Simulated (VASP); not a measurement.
These are PBE GGA, VASP's PBE PAW potentials (set 64) (plane waves; VASP) values and carry that method's errors.

Input for VASP

**POSCAR**
```
W
1
   -1.6062620000     1.6082280000     1.5866090000
    1.6062620000    -1.6082280000     1.5866090000
    1.6062620000     1.6082280000    -1.5866090000
W
1
Direct
  0.0000000000   0.0000000000   0.0000000000
```

### KPOINTS
```
Automatic mesh
0
Gamma
14 14 14
0 0 0
```

INCAR:
```
ISIF = 2   ! forces and stress, cell fixed
LASPH = .True.   ! aspherical one-centre terms
LREAL = .False.   ! projection in real space or not
LMAXMIX = 6   ! l cut-off of mixed one-centre charges
ALGO = Normal   ! blocked Davidson
LCHARG = .False.
SYSTEM = W
ISMEAR = -5
PREC = Accurate
GGA = PE   ! PBE
EDIFF = 1E-6   ! SCF stop (eV)
LWAVE = .False.
NELM = 100   ! most electronic steps
ENCUT = 400   ! plane-wave cut-off (eV)
```

POTCAR, in this order: W_sv (PBE.64 set). Program: vasp_std.

Output

File OSZICAR:
```
       N       E                     dE             d eps       ncg     rms          rms(c)
DAV:   1     0.651640124284E+02    0.65164E+02   -0.68579E+03  9504   0.121E+03
DAV:   2    -0.122320576079E+02   -0.77396E+02   -0.74896E+02 10087   0.294E+02
DAV:   3    -0.135899555264E+02   -0.13579E+01   -0.13436E+01 10766   0.395E+01
DAV:   4    -0.135970552315E+02   -0.70997E-02   -0.70979E-02 10225   0.307E+00
DAV:   5    -0.135971123031E+02   -0.57072E-04   -0.57077E-04 10579   0.279E-01    0.197E+01
DAV:   6    -0.130837395323E+02    0.51337E+00   -0.62208E-01 10097   0.104E+01    0.761E+00
DAV:   7    -0.129518893423E+02    0.13185E+00   -0.32376E-01 10547   0.704E+00    0.728E-01
DAV:   8    -0.129476041969E+02    0.42851E-02   -0.35832E-03  9749   0.876E-01    0.925E-02
DAV:   9    -0.129476345811E+02   -0.30384E-04   -0.11891E-04 10794   0.134E-01    0.500E-02
DAV:  10    -0.129476375432E+02   -0.29620E-05   -0.13027E-05 10250   0.518E-02    0.128E-02
DAV:  11    -0.129476398020E+02   -0.22588E-05   -0.23626E-07  5485   0.545E-03    0.681E-04
DAV:  12    -0.129476390188E+02    0.78321E-06   -0.20375E-08  4939   0.195E-03
   1 F= -.12947639E+02 E0= -.12947639E+02  d E =0.000000E+00
```

OUTCAR:
```
------------------------ aborting loop because EDIFF is reached ----------------------------------------
  FORCE on cell =-STRESS in cart. coord.  units (eV):
  Direction    XX          YY          ZZ          XY          YZ          ZX
  --------------------------------------------------------------------------------------
  Total       -0.5242545     -0.5404850     -0.1176302      0.0000000      0.0000000      0.0000000
  in kB      -51.2340693    -52.8202336    -11.4957015      0.0000000      0.0000000      0.0000000
  external PRESSURE =     -38.5166681 kB  Pullay stress =       0.0000000 kB
  volume of cell :       16.39
      direct lattice vectors                 reciprocal lattice vectors
    -1.606262000  1.608228000  1.586609000     0.000000000  0.310901191  0.315137504
     1.606262000 -1.608228000  1.586609000     0.311281721  0.000000000  0.315137504
     1.606262000  1.608228000 -1.586609000     0.311281721  0.310901191  0.000000000
 POSITION                                       TOTAL-FORCE (eV/Angst)
 -----------------------------------------------------------------------------------
      0.00000      0.00000      0.00000         0.000000     -0.000000     -0.000000
 -----------------------------------------------------------------------------------
    total drift:                                0.000000      0.000000      0.000000
  FREE ENERGIE OF THE ION-ELECTRON SYSTEM (eV)
  ---------------------------------------------------
  free  energy   TOTEN  =       -12.9476390188 eV

  energy  without entropy=      -12.9476390188  energy(sigma->0) =      -12.94763902
```
(Selected blocks of OUTCAR.)

For a metal the tetrahedron method with Blöchl corrections gives inexact stress and forces.

The compound is W in the bcc structure. The cell was not relaxed at this level and is slightly strained, from cubic to body-centred orthorhombic. The run is one of a series of settings (ISMEAR = -5, SIGMA removed against the base run), some of them coarse on purpose.
